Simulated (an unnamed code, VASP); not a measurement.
## Cross-check of Si7Ge17 (generalised stacking fault on (111) (glide set) of a Ge-Si solid solution) between VASP and the unnamed code

One calculation is typed for both programs; each brings its own data sets. How far apart do they land? Of the first pair: The structure shown is the start of the unnamed-code relaxation below; VASP solves that cell, so the two are compared at the walk's first step.

Main program and level: unnamed code; plane waves, with VASP 6.6.1 beside it; PBE.

### 1. Set-up

The cell holds 72 atoms: 51 Ge and 21 Si. Its edges and angles: a = 6.849 Å, b = 11.862 Å, c = 20.553 Å, α = 90.0°, β = 72.2°, γ = 90.0°. As first built, before any earlier steps moved the atoms or strained the cell (in the runner's words): diamond-structure Ge (a = 5.5919 A), cell with z along [111], 1 x 3 x 2 periods; the third cell vector is tilted by 0.917 of 1/2[11-2] and lengthened by 0.2 A, so the cell holds one fault (glide set); displaced by a Gaussian of 0.01 A; 21 of 72 Ge sites given to Si at random (lattice constant by Vegard's rule between Ge and Si). The structure's axis is c.

### 2. The unnamed code: relaxation, PBE

The unnamed code runs on its default PAW (the set named soft_2) files.

The two programs are compared at the cell with which this relaxation starts, whose forces are those of its first step.

The input, input.yaml:

```yaml
crystal:
  lattice:
    - [6.84865, 0.0, 0.0]
    - [0.0, 11.86221, 0.0]
    - [6.27795, 0.0, 19.57091]
  atoms:
    - { symbol: Ge, position: [0.47935, 0.16762, 0.0209] }
    - { symbol: Ge, position: [0.36536, 0.16677, 0.14499] }
    - { symbol: Ge, position: [0.66249, 0.16683, 0.18546] }
    - { symbol: Si, position: [0.54871, 0.16645, 0.30862] }
    - { symbol: Si, position: [0.98156, 0.00021, 0.02095] }
    - { symbol: Ge, position: [0.86807, 0.99899, 0.14373] }
    - { symbol: Si, position: [0.16133, 0.9999, 0.18511] }
    - { symbol: Ge, position: [0.0464, 0.00087, 0.31042] }
    - { symbol: Ge, position: [0.34513, 0.00085, 0.35052] }
    - { symbol: Si, position: [0.2309, 0.00022, 0.47445] }
    - { symbol: Si, position: [0.48132, 0.50021, 0.02067] }
    - { symbol: Si, position: [0.3707, 0.49971, 0.14401] }
    - { symbol: Ge, position: [0.66148, 0.50021, 0.18627] }
    - { symbol: Ge, position: [0.54915, 0.49976, 0.30857] }
    - { symbol: Si, position: [0.98122, 0.3347, 0.02084] }
    - { symbol: Ge, position: [0.86615, 0.33449, 0.14516] }
    - { symbol: Ge, position: [0.16266, 0.33224, 0.186] }
    - { symbol: Si, position: [0.04861, 0.33256, 0.30957] }
    - { symbol: Ge, position: [0.34553, 0.33365, 0.35017] }
    - { symbol: Si, position: [0.23074, 0.33388, 0.47416] }
    - { symbol: Ge, position: [0.84297, 0.16623, 0.35066] }
    - { symbol: Ge, position: [0.72975, 0.16713, 0.47498] }
    - { symbol: Si, position: [0.02707, 0.1674, 0.51569] }
    - { symbol: Si, position: [0.91636, 0.16727, 0.63986] }
    - { symbol: Ge, position: [0.20959, 0.16585, 0.68014] }
    - { symbol: Si, position: [0.09651, 0.16518, 0.80394] }
    - { symbol: Ge, position: [0.52642, 0.00054, 0.51573] }
    - { symbol: Ge, position: [0.41081, 0.0006, 0.63968] }
    - { symbol: Si, position: [0.70739, 0.99973, 0.68087] }
    - { symbol: Ge, position: [0.59694, 0.99954, 0.80449] }
    - { symbol: Ge, position: [0.8911, 0.00194, 0.84568] }
    - { symbol: Si, position: [0.77884, 0.99883, 0.96892] }
    - { symbol: Ge, position: [0.48072, 0.83278, 0.0208] }
    - { symbol: Si, position: [0.36872, 0.83254, 0.14464] }
    - { symbol: Ge, position: [0.6623, 0.83283, 0.18601] }
    - { symbol: Ge, position: [0.55247, 0.83216, 0.30854] }
    - { symbol: Ge, position: [0.98408, 0.66635, 0.02112] }
    - { symbol: Ge, position: [0.86829, 0.66772, 0.14416] }
    - { symbol: Ge, position: [0.16214, 0.6677, 0.18586] }
    - { symbol: Ge, position: [0.05103, 0.66774, 0.30956] }
    - { symbol: Ge, position: [0.34503, 0.66586, 0.35072] }
    - { symbol: Ge, position: [0.23383, 0.66727, 0.47475] }
    - { symbol: Ge, position: [0.8428, 0.50185, 0.35025] }
    - { symbol: Ge, position: [0.72882, 0.49947, 0.47455] }
    - { symbol: Ge, position: [0.02899, 0.50011, 0.51615] }
    - { symbol: Ge, position: [0.91145, 0.50034, 0.63859] }
    - { symbol: Ge, position: [0.2095, 0.49929, 0.68116] }
    - { symbol: Ge, position: [0.09587, 0.50134, 0.80385] }
    - { symbol: Si, position: [0.527, 0.33334, 0.51632] }
    - { symbol: Si, position: [0.41426, 0.33322, 0.63928] }
    - { symbol: Ge, position: [0.71, 0.33457, 0.67984] }
    - { symbol: Ge, position: [0.59326, 0.33329, 0.80468] }
    - { symbol: Ge, position: [0.89229, 0.33334, 0.84557] }
    - { symbol: Ge, position: [0.77684, 0.3334, 0.96947] }
    - { symbol: Ge, position: [0.39085, 0.16743, 0.8461] }
    - { symbol: Ge, position: [0.28021, 0.16669, 0.96899] }
    - { symbol: Ge, position: [0.84503, 0.83276, 0.34939] }
    - { symbol: Ge, position: [0.73015, 0.83322, 0.47452] }
    - { symbol: Ge, position: [0.02608, 0.83287, 0.51494] }
    - { symbol: Ge, position: [0.91171, 0.83405, 0.63959] }
    - { symbol: Ge, position: [0.21117, 0.83473, 0.68029] }
    - { symbol: Ge, position: [0.09599, 0.83299, 0.80497] }
    - { symbol: Ge, position: [0.52663, 0.66637, 0.51505] }
    - { symbol: Ge, position: [0.41343, 0.66774, 0.63969] }
    - { symbol: Ge, position: [0.70946, 0.66596, 0.68025] }
    - { symbol: Ge, position: [0.59671, 0.66689, 0.80435] }
    - { symbol: Ge, position: [0.89142, 0.66607, 0.84572] }
    - { symbol: Si, position: [0.77908, 0.66567, 0.96911] }
    - { symbol: Si, position: [0.38931, 0.4992, 0.8467] }
    - { symbol: Si, position: [0.2797, 0.50099, 0.96973] }
    - { symbol: Ge, position: [0.39263, 0.83368, 0.84522] }
    - { symbol: Si, position: [0.27764, 0.83374, 0.969] }
kpoints:
  mp_grid: { grid: [2, 1, 1] }
hamiltonian:
  xc: pbe
scf:
  occupations: { method: gaussian, width: 0.025 }
output:
  forces: true
relax:
  f_tol: 0.03
  max_steps: 90
```

Started as:

```
$ dft run input.yaml --threads 4 --pin off --max-ram 8192MiB --backend cpu --events-out ev --progress --plain --runs-dir out
```

Numbers of over 12 decimals in the logs are rounded to 6 here.

What it wrote:

```text
Engine: dft, x86_64-unknown-linux-gnu
Pseudopotentials: kind: paw
Pseudopotential: Ge, paw, valence charge 14, recommended cutoff 420 eV (normal), Ge.paw
Pseudopotential: Si, paw, valence charge 4, recommended cutoff 420 eV (normal), Si.paw
Functional definition: PBE
  parameter kappa = 0.804
  parameter beta = 0.066725
  exchange = pbe_x(kappa = kappa, mu = beta*pi^2/3)
  correlation = pbe_c(beta = beta)
Crystal: 72 atoms, lattice volume = 1589.943 Å³
Basis set: ecut = 420 eV, 31103 PW (Γ), exchange–correlation on 96×160×288 points (8 copies of the dense FFT grid, shifted against one another)
Bands: 479, of which v1, the nominal top of the filled ones, is band 399 counted from 1 (398 counted from 0)
Symmetry: 1 space group operations
Space group: P1 (ITA 1), of the structure as read, at distance tolerance 1.2e-4 Å
k-points: 2
Non-local potential: Ge, projectors of the file, l = 0: 2, l = 1: 2, l = 2: 3, l = 3: 1
Non-local potential: Si, projectors of the file, l = 0: 2, l = 1: 2, l = 2: 2
PAW form: soft (Blöchl's): semilocal exchange-correlation on the pseudo side does not see the compensation charge
PAW one-centre angular grid: Ge, 590 points (default); XC on 64 Gauss nodes
PAW one-centre angular grid: Si, 110 points (default); XC on 64 Gauss nodes
Initial density: superposition of atomic densities (neutral atoms: chi_scale 0, normalization atom), corrected by the library's trained network
Initial wavefunctions: pseudopotential atomic-orbital guess
Functional: x = pbe(κ = 0.804, μ = 0.219515), c = pbe(β = 0.066725)
SCF iter   1: F=—  HF=-232377.595897 eV  |F-HF|=—  |Δ(HF+E_count)|=         —  Δρ=2.30e-3  dr2=1.33e-1  ethr=1.77e-3  ⟨swp⟩=5.5  Hψ=3355  notcnv=0  defer=51
preconditioner: auto → Resta (q_TF=auto, 2.432 Å⁻¹)  ε∞=2.7  [insulator: Δε(μ)=0.149 eV  Ē_g=20.316 eV  σ=0.025 eV  W_gap=1.00  n_scr=386 (ndim 8)  ℏωp=26.3 eV  f_vac=0.025  D(μ)=0.01/eV (n_scr^D=0)  ε∞_Penn≈2.7]
SCF iter   2: F=—  HF=-232377.589286 eV  |F-HF|=—  |Δ(HF+E_count)|=   6.61e-3  Δρ=1.27e-3  dr2=3.12e-2  ethr=1.67e-5  ⟨swp⟩=2.0  Hψ=1404  notcnv=0  defer=141
SCF iter   3: F=—  HF=-232377.589567 eV  |F-HF|=—  |Δ(HF+E_count)|=   2.80e-4  Δρ=5.88e-4  dr2=1.84e-2  ethr=3.91e-6  ⟨swp⟩=2.0  Hψ=1029  notcnv=0  defer=141
SCF iter   4: F=—  HF=-232377.590860 eV  |F-HF|=—  |Δ(HF+E_count)|=   1.29e-3  Δρ=2.63e-4  dr2=1.96e-2  ethr=2.31e-6  ⟨swp⟩=2.0  Hψ=1031  notcnv=0  defer=142
SCF iter   5: F=—  HF=-232377.589497 eV  |F-HF|=—  |Δ(HF+E_count)|=   1.36e-3  Δρ=9.70e-5  dr2=1.02e-3  ethr=2.31e-6  ⟨swp⟩=2.0  Hψ=977  notcnv=0  defer=144
SCF iter   6: F=—  HF=-232377.589527 eV  |F-HF|=—  |Δ(HF+E_count)|=   3.01e-5  Δρ=4.49e-5  dr2=2.78e-4  ethr=1.28e-7  ⟨swp⟩=2.0  Hψ=1026  notcnv=0  defer=144
SCF iter   7: F=—  HF=-232377.589533 eV  |F-HF|=—  |Δ(HF+E_count)|=   5.89e-6  Δρ=2.65e-5  dr2=1.07e-4  ethr=3.48e-8  ⟨swp⟩=2.0  Hψ=971  notcnv=0  defer=144
SCF iter   8: F=-232377.589532 eV  HF=-232377.589536 eV  |F-HF|=3.87e-6  |Δ(HF+E_count)|=   2.53e-6  Δρ=1.39e-5  dr2=1.10e-5  ethr=2.82e-9  ⟨swp⟩=2.0  Hψ=2719  notcnv=0
SCF 1 converged in 8 iterations: F = -232377.589532 eV  dr2 = 1.10e-5
  greatest PAW one-centre occupation: 0.999 electrons in one spin orbital (limit 2), on the Ge atom at site 0 (counted from 0), in its partial waves of l = 2
relax step   1: F+E_penalty+E_count = -232377.58953199 eV  Δ(F+E_penalty+E_count) = +0.000e0 eV  max|allowed force component| = 9.209e0 eV/Å  Δτ_max = 0.0000 Å  (8 SCF iters, dr2 threshold 2.25e-5 eV, accepted)
Initial density: handed on by an earlier stage of this run
Initial wavefunctions: those handed on with the density
iter 1 solved again at ethr=6.37e-5 eV; its pass at ethr=3.10e-3 eV (dr2=5.08e-1 eV) is discarded
SCF iter   1: F=—  HF=-232386.541148 eV  |F-HF|=—  |Δ(HF+E_count)|=         —  Δρ=5.94e-3  dr2=5.21e-1  ethr=6.37e-5  ⟨swp⟩=2.0  Hψ=3496  notcnv=0  defer=148
preconditioner: auto → Resta (q_TF=auto, 2.432 Å⁻¹)  ε∞=2.7  [insulator: Δε(μ)=0.113 eV  Ē_g=20.303 eV  σ=0.025 eV  W_gap=1.00  n_scr=386 (ndim 8)  ℏωp=26.3 eV  f_vac=0.024  D(μ)=0.28/eV (n_scr^D=0)  ε∞_Penn≈2.7]
SCF iter   2: F=—  HF=-232386.427436 eV  |F-HF|=—  |Δ(HF+E_count)|=   1.14e-1  Δρ=3.02e-3  dr2=1.47e-1  ethr=6.37e-5  ⟨swp⟩=2.5  Hψ=1072  notcnv=0  defer=148
preconditioner: auto → LDOS  [insulator: Δε(μ)=0.082 eV  Ē_g=20.296 eV  σ=0.025 eV  W_gap=0.98  n_scr=386 (ndim 8)  ℏωp=26.3 eV  f_vac=0.024  D(μ)=3.01/eV (n_scr^D=4)  ε∞_Penn≈2.7  β→1.0]
SCF iter   3: F=—  HF=-232386.410259 eV  |F-HF|=—  |Δ(HF+E_count)|=   1.72e-2  Δρ=6.21e-4  dr2=2.40e-2  ethr=1.85e-5  ⟨swp⟩=2.0  Hψ=1620  notcnv=0  defer=148
SCF iter   4: F=—  HF=-232386.406086 eV  |F-HF|=—  |Δ(HF+E_count)|=   4.17e-3  Δρ=2.46e-4  dr2=4.05e-3  ethr=3.00e-6  ⟨swp⟩=2.0  Hψ=1756  notcnv=0  defer=148
[...]
atom  23  Si    -0.00502845     0.00255455     0.00000630
  atom  24  Si     0.00611370     0.00255405    -0.00306447
  atom  25  Ge    -0.00415274    -0.00400582     0.00170399
  atom  26  Si    -0.00356008    -0.00032440     0.00266211
  atom  27  Ge    -0.01205761     0.00236631    -0.00614749
  atom  28  Ge     0.01038143     0.00279398     0.00126576
  atom  29  Si    -0.00165305    -0.00573778     0.00619052
  atom  30  Ge    -0.00088875     0.00439519     0.00173117
  atom  31  Ge     0.00585524    -0.00326706     0.00122450
  atom  32  Si    -0.00297712     0.00522859    -0.00225595
  atom  33  Ge     0.00414080    -0.00522536     0.00749172
  atom  34  Si    -0.00912568     0.00167650    -0.00587610
  atom  35  Ge    -0.00316441    -0.00324185    -0.00548982
  atom  36  Ge    -0.00308097    -0.00147182    -0.00311258
  atom  37  Ge     0.00253032     0.00222624    -0.00160552
  atom  38  Ge     0.00151101     0.00203479     0.00015029
  atom  39  Ge     0.00025597    -0.00071484    -0.00173045
  atom  40  Ge    -0.00677804     0.00076481    -0.00783193
  atom  41  Ge     0.00264156     0.00028586     0.00131466
  atom  42  Ge     0.00164271     0.00075761    -0.00544077
  atom  43  Ge    -0.00076436     0.00200631     0.00044888
  atom  44  Ge     0.00266913    -0.00032792     0.00138306
  atom  45  Ge    -0.00827272     0.00385863    -0.00233517
  atom  46  Ge     0.00581439    -0.00322416    -0.00188307
[...]
atom  65  Ge     0.00003117    -0.00036744     0.00470954
  atom  66  Ge    -0.00117152     0.00208346    -0.00133643
  atom  67  Ge     0.00535641     0.00412039     0.00805616
  atom  68  Si     0.00047988    -0.00556549    -0.00348803
  atom  69  Si    -0.00052603     0.00424613     0.00162170
  atom  70  Si     0.00441136    -0.00870820     0.00256691
  atom  71  Ge     0.00293975    -0.00194941     0.00525429
  atom  72  Si     0.00176936     0.00431689     0.00251932
  max |Σ_I F_I| component: 1.17e-5 eV/Å
--- Relaxed structure (5 steps of the walk, 5 accepted, 0 SCFs on fresh bases) ---
  F+E_penalty+E_count = -232389.15041676 eV   max|allowed force component| = 1.206e-2 eV/Å
  atoms:
    - { symbol: Ge, position: [0.529334, 0.165027, 0.016014] }
    - { symbol: Ge, position: [0.399541, 0.164013, 0.141381] }
    - { symbol: Ge, position: [0.694688, 0.166161, 0.184583] }
    - { symbol: Si, position: [0.567361, 0.167724, 0.307921] }
    - { symbol: Si, position: [1.023794, -0.00153726, 0.015100] }
    - { symbol: Ge, position: [0.907899, 0.999703, 0.138604] }
    - { symbol: Si, position: [0.197320, 0.997318, 0.180960] }
    - { symbol: Ge, position: [0.071764, 0.00212392, 0.304056] }
    - { symbol: Ge, position: [0.359818, 0.00442353, 0.351134] }
    - { symbol: Si, position: [0.228592, 0.00546968, 0.474805] }
    - { symbol: Si, position: [0.522261, 0.501891, 0.016203] }
    - { symbol: Si, position: [0.402004, 0.500902, 0.137102] }
    - { symbol: Ge, position: [0.688150, 0.499794, 0.180388] }
    - { symbol: Ge, position: [0.565435, 0.496714, 0.306310] }
    - { symbol: Si, position: [1.031610, 0.335461, 0.015346] }
    - { symbol: Ge, position: [0.903794, 0.333764, 0.138496] }
    - { symbol: Ge, position: [0.196662, 0.335937, 0.183283] }
    - { symbol: Si, position: [0.070270, 0.333029, 0.306615] }
    - { symbol: Ge, position: [0.354170, 0.329221, 0.351604] }
    - { symbol: Si, position: [0.233933, 0.328091, 0.475912] }
    - { symbol: Ge, position: [0.859701, 0.170145, 0.347941] }
    - { symbol: Ge, position: [0.736529, 0.170196, 0.474838] }
    - { symbol: Si, position: [0.027207, 0.167139, 0.517728] }
    - { symbol: Si, position: [0.898643, 0.164755, 0.639145] }
    - { symbol: Ge, position: [0.185489, 0.169425, 0.683302] }
    - { symbol: Si, position: [0.062907, 0.167633, 0.806844] }
    - { symbol: Ge, position: [0.520612, 0.00285505, 0.515842] }
    - { symbol: Ge, position: [0.402975, 0.00253045, 0.641809] }
    - { symbol: Si, position: [0.695987, 1.003967, 0.681997] }
    - { symbol: Ge, position: [0.567942, 1.001836, 0.805360] }
    - { symbol: Ge, position: [0.858075, 0.00378938, 0.851416] }
    - { symbol: Si, position: [0.736628, 0.999304, 0.974806] }
    - { symbol: Ge, position: [0.523942, 0.834006, 0.016111] }
    - { symbol: Si, position: [0.399031, 0.835606, 0.139622] }
    - { symbol: Ge, position: [0.688754, 0.834735, 0.181067] }
    - { symbol: Ge, position: [0.565979, 0.835533, 0.306634] }
    - { symbol: Ge, position: [1.026979, 0.666122, 0.013127] }
    - { symbol: Ge, position: [0.900636, 0.667130, 0.138946] }
    - { symbol: Ge, position: [0.200472, 0.667475, 0.179739] }
[...]
- { symbol: Si, position: [0.518104, 0.331459, 0.517467] }
    - { symbol: Si, position: [0.398157, 0.331714, 0.638519] }
[...]
- { symbol: Ge, position: [0.191743, 0.834455, 0.684338] }
    - { symbol: Ge, position: [0.062389, 0.833914, 0.809638] }
    - { symbol: Ge, position: [0.527904, 0.665745, 0.515855] }
    - { symbol: Ge, position: [0.399243, 0.666038, 0.640857] }
    - { symbol: Ge, position: [0.691442, 0.667049, 0.684524] }
    - { symbol: Ge, position: [0.559864, 0.663774, 0.810294] }
    - { symbol: Ge, position: [0.854294, 0.665054, 0.853195] }
    - { symbol: Si, position: [0.725523, 0.665101, 0.976009] }
    - { symbol: Si, position: [0.357066, 0.498555, 0.852822] }
    - { symbol: Si, position: [0.237065, 0.498389, 0.973856] }
    - { symbol: Ge, position: [0.357148, 0.834479, 0.852132] }
    - { symbol: Si, position: [0.229061, 0.835800, 0.974953] }
```

Wall time 1.9 min (4 threads of Intel Xeon 6975P-C (Granite Rapids), shared host); peak memory 4.2 GiB.

The column dr2 measures how far the density is from self-consistency, as an energy; F and HF (Harris–Foulkes) agree once it is small.

[end of part 1 of 2]

[Lines on the potential files, build, host, timing and source positions are cut from VASP's logs without a mark.]

[Logs are printed without paths, hosts, clocks, repeated set-up lines and the standing remarks that a program may print on its own settings, such as how far it seeks lower states.]

[Hosts, paths, dates, database ids (printed as entryN), source tags and the programs' standing remarks are cut or masked in the printed files.]

[VASP runs that did not converge can be left out without a line of their own.]
